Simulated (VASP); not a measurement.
# Cd2SO (P-4m2) in VASP: a series of runs

Runs on Cd2SO. Level: PBEsol. Tasks: single point.

Everything below comes from runs of VASP 6.6.1. Logs are shortened: lines on timing, memory, paths and dates and some standing lists are left out, and cuts for length are marked.

## (1) The cell of the first run

Symmetry: P-4m2, No. 115, tetragonal system. The conventional cell has a = 3.919 Å, b = 3.919 Å, c = 5.288 Å, α = 90.00°, β = 90.00°, γ = 90.00°. O (site symmetry -4m2) has 4 Cd at 2.23 Å within 3.0 Å. Cd (site symmetry 2mm) has 2 O at 2.23 Å and 2 S at 2.51 Å within 3.0 Å. S (site symmetry -4m2) has 4 Cd at 2.51 Å within 3.3 Å.

## (2) Single point, PBEsol

The input, INCAR:

```
PREC     = Accurate       # precision mode
ENCUT    = 600            # plane-wave cutoff, eV
EDIFF    = 1E-6           # SCF threshold, eV
ISMEAR   = -1             # smearing method
SIGMA    = 0.2            # smearing width, eV
LREAL    = False          # projectors in reciprocal space
LASPH    = True           # aspherical terms in the spheres
NELM     = 120            # most SCF steps
ALGO     = Normal         # electronic algorithm
ISIF     = 2              # what is computed and relaxed
LWAVE    = False          # write WAVECAR
LCHARG   = False          # write CHGCAR
GGA      = PS             # functional
NBANDS   = 26             # bands
GGA_COMPAT= False
```

The input, KPOINTS:

```
Automatic mesh
0
Gamma
  4 4 4
```

The input, POSCAR:

```
Cd2SO
1.0
    3.9189704289      0.0000000000      0.0000000000
    0.0000000000      3.9189704289      0.0000000000
    0.0000000000      0.0000000000      5.2880413861
O Cd S
1 2 1
Direct
    0.0000000000      0.0000000000      0.0000000000
    0.0000000000      0.5000000000      0.7968472649
    0.5000000000      0.0000000000      0.2031527351
    0.5000000000      0.5000000000      0.5000000000
```

Potentials or basis: VASP PAW PBE potentials, release 64 (O, Cd, S).

Launch:

```console
$ cat potpaw_PBE.64/O/POTCAR potpaw_PBE.64/Cd/POTCAR potpaw_PBE.64/S/POTCAR > POTCAR
$ mpirun -np 1 vasp_std > vasp.out
```

OUTCAR:

```text
PREC = Accurate
   ENCUT = 600
   EDIFF = 1E-6
   ISMEAR = -1
   LREAL = False
   LASPH = True
   NELM = 120
   ISIF = 2
   GGA = PS

 ion  position               nearest neighbor table
   1  0.000  0.000  0.000-   2 2.23   3 2.23   2 2.23   3 2.23
   2  0.000  0.500  0.797-   1 2.23   1 2.23   4 2.51   4 2.51   3 3.51   3 3.51   3 3.51   3 3.51

   3  0.500  0.000  0.203-   1 2.23   1 2.23   4 2.51   4 2.51   2 3.51   2 3.51   2 3.51   2 3.51

   4  0.500  0.500  0.500-   2 2.51   3 2.51   3 2.51   2 2.51

  LATTYP: Found a simple tetragonal cell.
 ALAT       =     3.9189704289
 C/A-ratio  =     1.3493445490

  Lattice vectors:

 A1 = (   3.9189704289,   0.0000000000,   0.0000000000)
 A2 = (   0.0000000000,   3.9189704289,   0.0000000000)
 A3 = (   0.0000000000,   0.0000000000,   5.2880413861)

Analysis of symmetry for initial positions (statically):
=====================================================================
 Subroutine PRICEL returns:
 Original cell was already a primitive cell.

 Routine SETGRP: Setting up the symmetry group for a
 simple tetragonal supercell.

 Subroutine GETGRP returns: Found  8 space group operations
 (whereof  8 operations were pure point group operations)
 out of a pool of 16 trial point group operations.

The static configuration has the point symmetry D_2d.

Analysis of symmetry for dynamics (positions and initial velocities):
=====================================================================
 Subroutine PRICEL returns:
 Original cell was already a primitive cell.

 Routine SETGRP: Setting up the symmetry group for a
 simple tetragonal supercell.

 Subroutine GETGRP returns: Found  8 space group operations
 (whereof  8 operations were pure point group operations)
 out of a pool of 16 trial point group operations.

The dynamic configuration has the point symmetry D_2d.

 Subroutine INISYM returns: Found  8 space group operations
 (whereof  8 operations are pure point group operations),
 and found     1 'primitive' translations

----------------------------------------------------------------------------------------

                                     Primitive cell

  volume of cell :      81.2155

  direct lattice vectors                    reciprocal lattice vectors
     3.918970429  0.000000000  0.000000000     0.255169060  0.000000000  0.000000000
     0.000000000  3.918970429  0.000000000     0.000000000  0.255169060  0.000000000
     0.000000000  0.000000000  5.288041386     0.000000000  0.000000000  0.189105933

  length of vectors
     3.918970429  3.918970429  5.288041386     0.255169060  0.255169060  0.189105933

  position of ions in fractional coordinates (direct lattice)
     0.000000000  0.000000000  0.000000000
     0.000000000  0.500000000  0.796847265
     0.500000000  0.000000000  0.203152735
     0.500000000  0.500000000  0.500000000

  ion indices of the primitive-cell ions
   primitive index   ion index
                 1           1
                 2           2
                 3           3
                 4           4

----------------------------------------------------------------------------------------

 KPOINTS: Automatic mesh

Automatic generation of k-mesh.
 Grid dimensions read from file:
 generate k-points for:    4    4    4

 Generating k-lattice:

  Cartesian coordinates                     Fractional coordinates (reciprocal lattice)
     0.063792265  0.000000000  0.000000000     0.250000000  0.000000000  0.000000000
     0.000000000  0.063792265  0.000000000     0.000000000  0.250000000  0.000000000
     0.000000000  0.000000000  0.047276483     0.000000000  0.000000000  0.250000000

  Length of vectors
     0.063792265  0.063792265  0.047276483

  Shift w.r.t. Gamma in fractional coordinates (k-lattice)
     0.000000000  0.000000000  0.000000000

 Subroutine IBZKPT returns following result:
 ===========================================

 Found     18 irreducible k-points:

 Following reciprocal coordinates:
            Coordinates               Weight
  0.000000  0.000000  0.000000      1.000000
  0.250000  0.000000  0.000000      4.000000
  0.500000  0.000000  0.000000      2.000000
  0.250000  0.250000  0.000000      4.000000
  0.500000  0.250000  0.000000      4.000000
  0.500000  0.500000  0.000000      1.000000
[... 10 lines left out ...]
  0.500000  0.250000  0.500000      4.000000
  0.500000  0.500000  0.500000      1.000000
   k-points           NKPTS =     18   k-points in BZ     NKDIM =     18   number of bands    NBANDS=     26
   number of dos      NEDOS =    301   number of ions     NIONS =      4
   total plane-waves  NPLWV =  43008
   dimension x,y,z NGX =    32 NGY =   32 NGZ =   42
   dimension x,y,z NGXF=    64 NGYF=   64 NGZF=   84
   ions per type =               1   2   1
   NGX,Y,Z   is equivalent  to a cutoff of  13.57, 13.57, 13.20 a.u.
   NGXF,Y,Z  is equivalent  to a cutoff of  27.15, 27.15, 26.41 a.u.
 SYSTEM =  unknown system
   PREC   = accura    normal or accurate (medium, high low for compatibility)
   ISTART =      0    job   : 0-new  1-cont  2-samecut
   ICHARG =      2    charge: 1-file 2-atom 10-const
   ISPIN  =      1    spin polarized calculation?
   LNONCOLLINEAR =      F non collinear calculations
   LSORBIT =      F    spin-orbit coupling
   LASPH  =      T    aspherical Exc in radial PAW
   ENCUT  =  600.0 eV  44.10 Ry    6.64 a.u.   7.83  7.83 10.56*2*pi/ulx,y,z
   NELM   =    120;   NELMIN=  2; NELMDL= -5     # of ELM steps
   EDIFF  = 0.1E-05   stopping-criterion for ELM
   LREAL  =      F    real-space projection
   EDIFFG = 0.1E-04   stopping-criterion for IOM
   NSW    =      0    number of steps for IOM
   IBRION =     -1    ionic relax: 0-MD 1-quasi-New 2-CG
   NFREE  =      0    steps in history (QN), initial steepest desc. (CG)
   ISIF   =      2    stress and relaxation
   ISYM   =      2    0-nonsym 1-usesym 2-fastsym
   POTIM  = 0.5000    time-step for ionic-motion
   TEBEG  =    0.0;   TEEND  =   0.0 temperature during run
   PSTRESS=    0.0 pullay stress
   NELECT =      36.0000    total number of electrons
   NUPDOWN=      -1.0000    fix difference up-down
   EMIN   =  10.00;   EMAX   =-10.00  energy-range for DOS
   EFERMI =   0.00;   METHOD = LEGACY
   ISMEAR =    -1;   SIGMA  =   0.20  broadening in eV -4-tet -1-fermi 0-gaus
   EFERMI_NEDOS =   21; number of points for ismear=-14 and -15
   IALGO  =     38    algorithm
   IMIX   =      4    mixing-type and parameters
     AMIX     =   0.40;   BMIX     =  1.00
     AMIX_MAG =   1.60;   BMIX_MAG =  1.00
  volume/ion in A,a.u.               =      20.30       137.02
  Fermi-wavevector in a.u.,A,eV,Ry     =   1.248234  2.358821 21.199081  1.558088
  Thomas-Fermi vector in A             =   2.382330
   LORBIT       =      0    0 simple, 1 ext, 2 COOP (PROOUT), +10 PAW based schemes
   GGA     = PS    functional components
   LHFCALC =     F    Hartree Fock is set to
   AEXX    =    0.0000 exact exchange contribution
   IVDW    =     0    specifies the selected vdW correction
   LEPSILON=     F    determine dielectric tensor
   LRPA    =     F    only Hartree local field effects (RPA)
 non-spin polarized calculation
  energy-cutoff  :      600.00
  volume of cell :       81.22
 maximum number of plane-waves:      2740
 NGX is ok and might be reduce to    32
   NGX = 15   NGY = 15   NGZ = 21

 number of electron      36.0000000 magnetization

 Free energy of the ion-electron system (eV)
  ---------------------------------------------------
  ext. energy  EPLUGINS =         0.00000000
  ---------------------------------------------------
  free energy    TOTEN  =       -14.97173906 eV

  energy without entropy =      -14.93844992  energy(sigma->0) =      -14.95509449

 E-fermi :   1.4670     XC(G=0):  -9.8979

 val. band max:        0.9327048298   @ k =   0.0000   0.0000   0.0000
 cond. band min:       2.3412068890   @ k =   0.0000   0.0000   0.2500
 fundamental gap:      1.4085020592
 Fermi energy:         1.4669765211

 k-point     1 :       0.0000    0.0000    0.0000
  band No.  band energies     occupation
      1     -15.7939      2.00000
      2     -11.1162      2.00000
      3      -6.5650      2.00000
      4      -6.5650      2.00000
      5      -6.4560      2.00000
      6      -6.3982      2.00000
[... 18 lines left out ...]
     25      10.2264      0.00000
     26      11.5376      0.00000

 k-point     2 :       0.2500    0.0000    0.0000
  band No.  band energies     occupation
      1     -15.7505      2.00000
      2     -11.0119      2.00000
      3      -6.5117      2.00000
      4      -6.5079      2.00000
      5      -6.3997      2.00000
      6      -6.2560      2.00000
[... 18 lines left out ...]
     25      10.7034      0.00000
     26      10.8019      0.00000

 k-point     3 :       0.5000    0.0000    0.0000
  band No.  band energies     occupation
      1     -15.7070      2.00000
      2     -10.9024      2.00000
      3      -6.5025      2.00000
      4      -6.4226      2.00000
      5      -6.3085      2.00000
      6      -6.1732      2.00000
[... 18 lines left out ...]
     25      10.0284      0.00000
     26      10.5698      0.00000

 k-point     4 :       0.2500    0.2500    0.0000
  band No.  band energies     occupation
      1     -15.7096      2.00000
      2     -10.9114      2.00000
      3      -6.4419      2.00000
      4      -6.4038      2.00000
      5      -6.3628      2.00000
      6      -6.2664      2.00000
[... 18 lines left out ...]
     25      10.1788      0.00000
     26      10.1956      0.00000
[... 322 lines left out ...]
      1     -15.7064      2.00000
      2     -10.8950      2.00000
      3      -6.4444      2.00000
      4      -6.4070      2.00000
      5      -6.3893      2.00000
      6      -6.1388      2.00000
[... 18 lines left out ...]
     25       9.9738      0.00000
     26      11.5525      0.00000

 k-point    17 :       0.5000    0.2500    0.5000
  band No.  band energies     occupation
      1     -15.6674      2.00000
      2     -10.8087      2.00000
      3      -6.4476      2.00000
      4      -6.4237      2.00000
      5      -6.3333      2.00000
      6      -6.0708      2.00000
[... 18 lines left out ...]
     25      10.1209      0.00000
     26      10.8815      0.00000

 k-point    18 :       0.5000    0.5000    0.5000
  band No.  band energies     occupation
      1     -15.6296      2.00000
      2     -10.7250      2.00000
      3      -6.4272      2.00000
      4      -6.3380      2.00000
      5      -6.3380      2.00000
      6      -5.9375      2.00000
[... 18 lines left out ...]
     25      10.8056      0.00000
     26      10.8056      0.00000

------------------------ aborting loop because EDIFF is reached ----------------------------------------

  FORCE on cell =-STRESS in cart. coord.  units (eV):
  Direction    XX          YY          ZZ          XY          YZ          ZX
  --------------------------------------------------------------------------------------
  -------------------------------------------------------------------------------------
  Total       -0.4168345     -0.4168345     -0.3895292      0.0000000      0.0000000     -0.0000000
  in kB       -8.2230970     -8.2230970     -7.6844324      0.0000000      0.0000000     -0.0000000
  external PRESSURE =      -8.0435421 kB  Pullay stress =       0.0000000 kB

 VOLUME and BASIS-vectors are now :
 -----------------------------------------------------------------------------
  energy-cutoff  :      600.00
  volume of cell :       81.22
      direct lattice vectors                 reciprocal lattice vectors
     3.918970429  0.000000000  0.000000000     0.255169060  0.000000000  0.000000000
     0.000000000  3.918970429  0.000000000     0.000000000  0.255169060  0.000000000
     0.000000000  0.000000000  5.288041386     0.000000000  0.000000000  0.189105933

 POSITION                                       TOTAL-FORCE (eV/Angst)
 -----------------------------------------------------------------------------------
      0.00000      0.00000      0.00000         0.000000     -0.000000      0.000000
      0.00000      1.95949      4.21376         0.000000     -0.000000     -0.094990
      1.95949      0.00000      1.07428        -0.000000     -0.000000      0.094990
      1.95949      1.95949      2.64402         0.000000      0.000000      0.000000
 -----------------------------------------------------------------------------------
    total drift:                                0.000000      0.000000     -0.000000

  FREE ENERGIE OF THE ION-ELECTRON SYSTEM (eV)
  ---------------------------------------------------
  free  energy   TOTEN  =       -14.9717390556 eV

  energy  without entropy=      -14.9384499197  energy(sigma->0) =      -14.95509449
```

Wall time 37 s (1 thread of Intel Xeon 8481C, shared host); peak memory 0.21 GiB.

What came out:

```yaml
Free_energy: -14.9717 eV
Pressure: -0.8 GPa
Largest_force: 0.095 eV/Å
Band_gap_on_the_k_mesh: zero (filled and empty bands touch)
```

Forces on the atoms (eV/Å):
```
O    0.000  0.000  0.000
Cd   0.000  0.000 -0.095
Cd   0.000  0.000  0.095
S    0.000  0.000  0.000
```

Caveat: the k points lie up to 0.40 Å⁻¹ apart; semilocal functionals underestimate gaps, and a narrow one can read as zero; the PAW data sets were made with another functional, which shifts forces and pressure a little.

(Part 1 of 2 ends here.)

The gap in the log of VASP goes by the Fermi energy; the results here count the filled bands.